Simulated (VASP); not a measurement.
# Zn11Si15O41 in VASP: single point with HSE06

Aim: the single point of Zn11Si15O41 with HSE06.

Program: VASP 6.6.1. These are calculated values, not measurements. Logs are shortened: lines on timing, memory, paths and dates and some standing lists are left out, and cuts for length are marked.

**1. The cell of the first run**

The cell holds a disordered packing, 67 atoms: a = 9.745 Å, b = 9.929 Å, c = 9.709 Å, α = 93.43°, β = 86.05°, γ = 88.61°.

**2. Single point, HSE06**

POSCAR

```
Zn11Si15O41
1.0
    9.7380983630      0.1243602407      0.3371296336
    0.1243602407      9.9238700265     -0.2957691995
    0.3371296336     -0.2957691995      9.6981524748
O Si Zn
41 15 11
Direct
    0.5805525352      0.6204206613      0.9396588687
    0.4422018822      0.1360743799      0.4348729938
    0.1182628819      0.7423757463      0.9485110403
    0.8456330362      0.2394602256      0.7382657816
    0.1297150049      0.0778954471      0.4577077944
    0.5325275798      0.2926450404      0.2389974059
    0.4022068095      0.4227380595      0.8623876612
    0.9161176115      0.0340349816      0.0110358630
    0.6904480061      0.0241322985      0.1863457619
    0.3767704630      0.6734048146      0.7749066627
    0.5288532666      0.8208355434      0.2708955640
    0.2758457134      0.9407724551      0.6378583036
    0.5998167945      0.6437759186      0.4860856726
    0.5380196744      0.3747303444      0.4973549086
    0.3636556992      1.0042699595      0.1701962856
    0.0163381384      0.3108470249      0.3742903297
    0.7928049571      0.4493205578      0.4865656374
    0.0314974685      0.5641013445      0.3996189405
    0.6126366587      0.3186810257     -0.0165407872
    0.2978921969      0.3650546759      0.3892584006
    0.8319764884      0.7596223716      0.3980617739
    0.6931639537      0.5036369440      0.1747419885
    0.0917267881      0.8154721992      0.4771944433
    0.6129163527      0.5059984108      0.7079438046
    0.9293670808      0.0718637374      0.2870356360
    0.5177431566      0.1709930033      0.7705300466
    0.7076629602      0.8105089333      0.7722600172
    0.0128310617      0.4276107691      0.6311483223
    0.8065333857      0.2602008694      0.1479753287
    0.1769633345      0.5212826600      0.0958082087
    0.9275772770      0.4681487212      0.8919499897
    0.2158957469      0.0069182980      0.9443801122
    0.3226557451      0.7405352588      0.1240408431
    0.1594257229      0.1714038354      0.1872517617
    0.6357592470     -0.0094246146      0.5576354902
    0.0087150571      0.9766224295      0.6960189035
    0.7788299272      0.7491359401      1.0233810400
    0.5255260425      0.8724329007      0.9919040278
    0.0996949825      0.2737119783      0.8227866442
    0.0527144993      0.7447268721      0.2145311564
    0.3512395425      0.2265037768      0.0075607472
    0.1702386912      0.6896569932      0.0928763569
    0.1242488142      0.9554854366      0.5689870119
    0.0634757510      0.1521391646      0.3322177640
    0.8319420130      0.0952577418      0.1557612037
    0.4786973625      0.2754979644      0.9017769943
    0.6601712200      0.3435039518      0.1438433232
    0.9576201789      0.3507661793      0.7710814630
    0.4456549299      0.2914600149      0.3898917342
    0.4404024532      0.8559147730      0.1421780631
   -0.0044264183      0.7288764684      0.3771197910
    0.4846553477      0.5633567793      0.8148008441
    0.2735146156      0.0945726868      0.0734924022
    0.6513043010      0.7737945955      0.9219781737
    0.9581079782      0.4371759018      0.4799585068
    0.6344040014      0.4966136946      0.5402480244
    0.0468751419      0.0873133396      0.8567135743
    0.2680240701      0.8357257818      0.8165001343
    0.7812810132      0.5462895342     -0.0040544960
    0.6659899069      0.6766535832      0.2930495548
    0.1917888365      0.4426694377      0.2694068974
    0.6983170475      0.8008766621      0.5762974340
    0.1923736815      0.3999773866      0.9326103421
    0.9453040614      0.8419535903      0.9869555781
    0.7170392131      0.1211737703      0.6784553780
    0.4328555724      0.0591827258      0.6174142294
    0.5967054858      0.0070760436      0.3586863426
```

INCAR.step1

```
PREC = Accurate
ENCUT = 520
EDIFF = 1E-5
ISMEAR = 0
SIGMA = 0.01
LREAL = Auto
LASPH = T
NELM = 100
ALGO = Normal
ISIF = 2
LWAVE = T
LCHARG = F
NBANDS = 258
GGA = PE
LUSENCCL = F
```

INCAR.step2

```
PREC = Accurate
ENCUT = 520
EDIFF = 1E-7
ISMEAR = 0
SIGMA = 0.01
LREAL = Auto
LASPH = T
NELM = 100
ALGO = Normal
ISIF = 2
LWAVE = F
LCHARG = F
GGA = PE
LHFCALC = T
HFSCREEN = 0.2079
PRECFOCK = Fast
NBANDS = 258
ISTART = 1
LUSENCCL = F
```

KPOINTS

```
Automatic mesh
0
Gamma
  1 1 1
```

Potentials or basis: VASP PAW PBE potentials, release 64 (O, Si, Zn).

The run is started by

```
cat potpaw_PBE.64/O/POTCAR potpaw_PBE.64/Si/POTCAR potpaw_PBE.64/Zn/POTCAR > POTCAR
cp INCAR.step1 INCAR
mpirun -np 1 vasp_gam > vasp.out
cp INCAR.step2 INCAR
mpirun -np 1 vasp_gam > vasp.out
```

OUTCAR:

```text
PREC = Accurate
   ENCUT = 520
   EDIFF = 1E-7
   ISMEAR = 0
   LREAL = Auto
   LASPH = T
   NELM = 100
   ISIF = 2
   GGA = PE
   LHFCALC = T
   HFSCREEN = 0.2079
   PRECFOCK = Fast
   ISTART = 1

 ion  position               nearest neighbor table
   1  0.581  0.620  0.940-  52 1.66  54 1.70  59 2.19
   2  0.442  0.136  0.435-  49 1.63  66 1.97  67 2.02
   3  0.118  0.742  0.949-  42 1.63  64 1.94  58 2.14
   4  0.846  0.239  0.738-  48 1.61  65 1.84
   5  0.130  0.078  0.458-  44 1.62  43 1.67
   6  0.533  0.293  0.239-  47 1.61  49 1.64
   7  0.402  0.423  0.862-  52 1.70  46 1.70  63 2.13
   8  0.916  0.034  0.011-  45 1.65  64 1.92  57 2.00
   9  0.690  0.024  0.186-  45 1.58  67 1.87
  10  0.377  0.673  0.775-  52 1.58  58 1.91
  11  0.529  0.821  0.271-  50 1.62  60 1.97  67 2.13
  12  0.276  0.941  0.638-  43 1.67  66 1.96  58 2.07
  13  0.600  0.644  0.486-  56 1.62  60 1.99  62 2.04
  14  0.538  0.375  0.497-  56 1.60  49 1.63
  15  0.364  0.004  0.170-  53 1.62  50 1.64
  16  0.016  0.311  0.374-  55 1.64  44 1.65  61 2.39
  17  0.793  0.449  0.487-  55 1.61  56 1.64
[... 10 lines left out ...]
  28  0.013  0.428  0.631-  55 1.60  48 1.66
  29  0.807  0.260  0.148-  47 1.64  45 1.66
  30  0.177  0.521  0.096-  42 1.67  61 1.91  63 1.93
  31  0.928  0.468  0.892-  48 1.61  59 1.82
  32  0.216  0.007  0.944-  53 1.62  57 2.07  58 2.08
  33  0.323  0.741  0.124-  42 1.62  50 1.65
  34  0.159  0.171  0.187-  53 1.65  44 1.66
  35  0.636  0.991  0.558-  65 1.92  62 1.99  67 2.01  66 2.11
  36  0.009  0.977  0.696-  43 1.61  57 1.92
  37  0.779  0.749  0.023-  54 1.66  64 1.91  59 2.02
  38  0.526  0.872  0.992-  54 1.63  50 1.65
  39  0.100  0.274  0.823-  48 1.69  63 1.88  57 1.97
  40  0.053  0.745  0.215-  42 1.65  51 1.66
  41  0.351  0.227  0.008-  46 1.66  53 1.67  63 2.46
  42  0.170  0.690  0.093-  33 1.62   3 1.63  40 1.65  30 1.67  64 2.91  61 3.09  51 3.14
  43  0.124  0.955  0.569-  36 1.61  23 1.66  12 1.67   5 1.67  57 3.05
  44  0.063  0.152  0.332-  25 1.62   5 1.62  16 1.65  34 1.66  45 2.97  53 3.14
  45  0.832  0.095  0.156-   9 1.58   8 1.65  29 1.66  25 1.66  47 2.96  44 2.97  64 3.06  67 3.10

  46  0.479  0.275  0.902-  26 1.61  19 1.63  41 1.66   7 1.70  63 3.01  52 3.03  47 3.09
  47  0.660  0.344  0.144-   6 1.61  29 1.64  22 1.64  19 1.66  59 2.78  45 2.96  46 3.09  49 3.14
[... 9 lines left out ...]
  55  0.958  0.437  0.480-  28 1.60  17 1.61  16 1.64  18 1.67  61 2.96  48 3.00  51 3.14
  56  0.634  0.497  0.540-  14 1.60  13 1.62  24 1.62  17 1.64  52 2.98  60 3.08  49 3.14
  57  0.047  0.087  0.857-  36 1.92  39 1.97   8 2.00  32 2.07  48 2.92  64 2.97  43 3.05
  58  0.268  0.836  0.817-  10 1.91  12 2.07  32 2.08   3 2.14
  59  0.781  0.546  0.996-  31 1.82  22 1.96  37 2.02   1 2.19  54 2.72  47 2.78
  60  0.666  0.677  0.293-  11 1.97  13 1.99  22 2.01  21 2.13  62 2.99  56 3.08
  61  0.192  0.443  0.269-  20 1.80  30 1.91  18 2.22  16 2.39  55 2.96  42 3.09
  62  0.698  0.801  0.576-  27 1.91  35 1.99  13 2.04  21 2.11  60 2.99
  63  0.192  0.400  0.933-  39 1.88  30 1.93   7 2.13  41 2.46  48 2.90  46 3.01
  64  0.945  0.842  0.987-  37 1.91   8 1.92   3 1.94  42 2.91  57 2.97  45 3.06  54 3.06
  65  0.717  0.121  0.678-   4 1.84  35 1.92  26 2.12  66 2.94
  66  0.433  0.059  0.617-  12 1.96   2 1.97  26 2.04  35 2.11  67 2.89  65 2.94
  67  0.597  0.007  0.359-   9 1.87  35 2.01   2 2.02  11 2.13  66 2.89  50 3.03  45 3.10

  LATTYP: Found a triclinic cell.
 ALAT       =     9.9290554028
 B/A-ratio  =     1.4397764922
 C/A-ratio  =     1.7268948145
 COS(alpha) =     0.0006549650
 COS(beta)  =     0.5590079738
 COS(gamma) =     0.7351439269

  Lattice vectors:

 A1 = (  -0.1243602407,  -9.9238700265,   0.2957691995)
 A2 = (   0.2127693929, -10.2196392260,   9.9939216743)
 A3 = ( -10.1995882373,  -9.7524610677,  -9.7395129089)

Analysis of symmetry for initial positions (statically):
=====================================================================
 Subroutine PRICEL returns:
 Original cell was already a primitive cell.

 Routine SETGRP: Setting up the symmetry group for a
 triclinic supercell.

 Subroutine GETGRP returns: Found  1 space group operations
 (whereof  1 operations were pure point group operations)
 out of a pool of  2 trial point group operations.

[... 199 lines left out ...]
 Following reciprocal coordinates:
            Coordinates               Weight
  0.000000  0.000000  0.000000      1.000000
   k-points           NKPTS =      1   k-points in BZ     NKDIM =      1   number of bands    NBANDS=    258
   number of dos      NEDOS =    301   number of ions     NIONS =     67
   total plane-waves  NPLWV = 414720
   dimension x,y,z NGX =    72 NGY =   80 NGZ =   72
   dimension x,y,z NGXF=   144 NGYF=  160 NGZF=  144
   ions per type =              41  15  11
   NGX,Y,Z   is equivalent  to a cutoff of  12.28, 13.39, 12.33 a.u.
   NGXF,Y,Z  is equivalent  to a cutoff of  24.57, 26.79, 24.66 a.u.
 SYSTEM =  unknown system
   PREC   = accura    normal or accurate (medium, high low for compatibility)
   ISTART =      1    job   : 0-new  1-cont  2-samecut
   ICHARG =      0    charge: 1-file 2-atom 10-const
   ISPIN  =      1    spin polarized calculation?
   LNONCOLLINEAR =      F non collinear calculations
   LSORBIT =      F    spin-orbit coupling
   LASPH  =      T    aspherical Exc in radial PAW
   ENCUT  =  520.0 eV  38.22 Ry    6.18 a.u.  18.12 18.46 18.05*2*pi/ulx,y,z
   NELM   =    100;   NELMIN=  2; NELMDL=  0     # of ELM steps
   EDIFF  = 0.1E-06   stopping-criterion for ELM
   LREAL  =      T    real-space projection
   EDIFFG = 0.1E-05   stopping-criterion for IOM
   NSW    =      0    number of steps for IOM
   IBRION =     -1    ionic relax: 0-MD 1-quasi-New 2-CG
   NFREE  =      0    steps in history (QN), initial steepest desc. (CG)
   ISIF   =      2    stress and relaxation
   ISYM   =      3    0-nonsym 1-usesym 2-fastsym
   POTIM  = 0.5000    time-step for ionic-motion
   TEBEG  =    0.0;   TEEND  =   0.0 temperature during run
   PSTRESS=    0.0 pullay stress
   NELECT =     438.0000    total number of electrons
   NUPDOWN=      -1.0000    fix difference up-down
   EMIN   =  10.00;   EMAX   =-10.00  energy-range for DOS
   EFERMI =   0.00;   METHOD = LEGACY
   ISMEAR =     0;   SIGMA  =   0.01  broadening in eV -4-tet -1-fermi 0-gaus
   EFERMI_NEDOS =   21; number of points for ismear=-14 and -15
   IALGO  =     38    algorithm
   IMIX   =      1    mixing-type and parameters
     AMIX     =   0.40;   BMIX     =  1.00
     AMIX_MAG =   1.60;   BMIX_MAG =  1.00
  volume/ion in A,a.u.               =      13.96        94.18
  Fermi-wavevector in a.u.,A,eV,Ry     =   1.271407  2.402611 21.993492  1.616476
  Thomas-Fermi vector in A             =   2.404342
   LORBIT       =      0    0 simple, 1 ext, 2 COOP (PROOUT), +10 PAW based schemes
   GGA     = PE    functional components
   LHFCALC =     T    Hartree Fock is set to
   PRECFOCK=fast      Normal, Fast or Accurate (Low or Medium for compatibility)
   ENCUT4O =  -1.0   cutoff for four orbital integrals eV
   NKREDX  =     1    reduce k-point grid by
   NKREDY  =     1    reduce k-point grid by
   NKREDZ  =     1    reduce k-point grid by
   AEXX    =    0.2500 exact exchange contribution
   HFSCREEN=    0.2079 screening length (either q_TF or 0.3 A-1)
   HFSCREENC=   0.2079 screening length for correlation (either q_TF or 0.3 A-1)
   ENCUTFOCK=  -1.0 apply spherical cutoff to Coloumb kernel
   IVDW    =     0    specifies the selected vdW correction
   LEPSILON=     F    determine dielectric tensor
   LRPA    =     F    only Hartree local field effects (RPA)
 non-spin polarized calculation
 Gauss-broadening in eV      SIGMA  =   0.01
  energy-cutoff  :      520.00
  volume of cell :      935.07
 maximum number of plane-waves:     12587
  NGX = 40; NGY = 40; NGZ = 40

 number of electron     438.0000013 magnetization

 Free energy of the ion-electron system (eV)
  ---------------------------------------------------
  ext. energy  EPLUGINS =         0.00000000
  ---------------------------------------------------
  free energy    TOTEN  =      -554.98198222 eV

  energy without entropy =     -554.98198222  energy(sigma->0) =     -554.98198222

 E-fermi :  -0.4580     XC(G=0):  -7.4480

 val. band max:       -0.5129578748   @ k =   0.0000   0.0000   0.0000
 cond. band min:       4.1679757291   @ k =   0.0000   0.0000   0.0000
 fundamental gap:      4.6809336039
 Fermi energy:        -0.4579525791

 k-point     1 :       0.0000    0.0000    0.0000
  band No.  band energies     occupation
      1     -22.2874      2.00000
      2     -22.1130      2.00000
      3     -21.8219      2.00000
      4     -21.8009      2.00000
      5     -21.6157      2.00000
      6     -21.4243      2.00000
[... 223 lines left out ...]
    230       7.5527      0.00000
    231       7.7610      0.00000
 [bands above 231 left out]

------------------------ aborting loop because EDIFF is reached ----------------------------------------

  FORCE on cell =-STRESS in cart. coord.  units (eV):
  Direction    XX          YY          ZZ          XY          YZ          ZX
  --------------------------------------------------------------------------------------
  -------------------------------------------------------------------------------------
  Total      -24.9891282    -24.3086242    -24.4858080     -0.0327589     -0.0844351      0.0254775
  in kB      -42.8170756    -41.6510809    -41.9546726     -0.0561300     -0.1446735      0.0436538
  external PRESSURE =     -42.1409430 kB  Pullay stress =       0.0000000 kB

 VOLUME and BASIS-vectors are now :
 -----------------------------------------------------------------------------
  energy-cutoff  :      520.00
  volume of cell :      935.07
      direct lattice vectors                 reciprocal lattice vectors
     9.738098363  0.124360241  0.337129634     0.102832516 -0.001396447 -0.003617278
     0.124360241  9.923870026 -0.295769200    -0.001396447  0.100877778  0.003125062
     0.337129634 -0.295769200  9.698152475    -0.003617278  0.003125062  0.103333474

 POSITION                                       TOTAL-FORCE (eV/Angst)
 -----------------------------------------------------------------------------------
      6.04742      5.95125      9.12518        -0.012314      0.248834     -0.461483
      4.46974      1.27675      4.32630         0.160743      0.481273     -0.094858
      1.56375      7.10141      9.01910         0.175068     -0.048900      0.535548
      8.51353      2.26318      7.37408         0.413474      0.393003      0.090300
      1.42717      0.65378      4.45961        -0.294559     -0.128988     -0.123035
      5.30277      2.89971      2.41081         0.208494      0.207533      0.142113
[... 59 lines left out ...]
      4.43070      0.45854      6.11620         0.107339      0.008472     -0.095505
      5.93258      0.03834      3.67767        -0.121823     -0.064022      0.061151
 -----------------------------------------------------------------------------------
    total drift:                               -0.008239     -0.008945     -0.004671

  FREE ENERGIE OF THE ION-ELECTRON SYSTEM (eV)
  ---------------------------------------------------
  free  energy   TOTEN  =      -554.9819822173 eV

  energy  without entropy=     -554.9819822173  energy(sigma->0) =     -554.98198222
```

Run time: 8.1 min. Hardware: 1 × NVIDIA H100 80GB with 1 thread of Intel Xeon Platinum 8481C at 2.70GHz (Sapphire Rapids), shared host; peak memory 1.6 GiB.

Results:

```
Free energy            : -554.9820 eV
Pressure               : -4.2 GPa
Largest force          : 0.625 eV/Å
Band gap on the k mesh : 4.68 eV
```

Forces in eV/Å, atoms in the order of the input:
```
O   -0.012  0.249 -0.461
O    0.161  0.481 -0.095
O    0.175 -0.049  0.536
O    0.413  0.393  0.090
O   -0.295 -0.129 -0.123
O    0.208  0.208  0.142
O    0.364 -0.033  0.060
O   -0.101  0.095  0.392
O    0.527  0.334  0.013
O    0.433 -0.354  0.278
O   -0.185  0.142 -0.493
O   -0.468  0.095 -0.109
O    0.307 -0.504  0.168
O    0.097  0.158 -0.228
O   -0.094 -0.170 -0.450
O    0.033 -0.067  0.193
O    0.086  0.149  0.149
O   -0.276  0.048  0.081
O   -0.269 -0.015  0.241
O    0.530 -0.230 -0.142
O    0.458 -0.190 -0.011
O   -0.075 -0.458 -0.154
O   -0.249  0.145 -0.099
O   -0.349  0.166 -0.205
O    0.141  0.365 -0.282
O   -0.102  0.316  0.357
O   -0.250 -0.250  0.498
O   -0.432 -0.224 -0.147
O   -0.420 -0.273  0.025
O    0.023  0.448 -0.001
O    0.006 -0.394 -0.327
O    0.170  0.256  0.365
O   -0.152  0.234 -0.102
O    0.030 -0.292  0.101
O   -0.022 -0.010 -0.062
O    0.473  0.024 -0.325
O   -0.342  0.002 -0.422
O    0.102 -0.429  0.258
O   -0.451  0.168 -0.030
O    0.192 -0.220  0.100
O    0.109 -0.204 -0.147
Si  -0.023 -0.067 -0.073
Si   0.030 -0.082  0.058
Si  -0.020  0.075  0.015
Si  -0.079 -0.094 -0.077
Si  -0.004  0.013 -0.040
Si  -0.031  0.009 -0.004
Si   0.144  0.003  0.048
Si  -0.139 -0.092  0.117
Si   0.007  0.050  0.134
Si   0.004  0.020 -0.009
Si   0.018 -0.026  0.003
Si   0.020  0.048  0.035
Si   0.087  0.038  0.086
Si   0.069 -0.032 -0.028
Si  -0.088 -0.005  0.026
Zn  -0.023  0.023 -0.012
Zn  -0.058 -0.004 -0.035
Zn  -0.067  0.109  0.032
Zn  -0.027  0.036  0.076
Zn  -0.123 -0.005  0.100
Zn  -0.049  0.104 -0.065
Zn   0.060  0.017 -0.045
Zn  -0.041 -0.023  0.020
Zn  -0.149 -0.040  0.041
Zn   0.107  0.008 -0.096
Zn  -0.122 -0.064  0.061
```

Caveat: the k points lie up to 0.65 Å⁻¹ apart; the PAW data sets were made with another functional, which shifts forces and pressure a little.
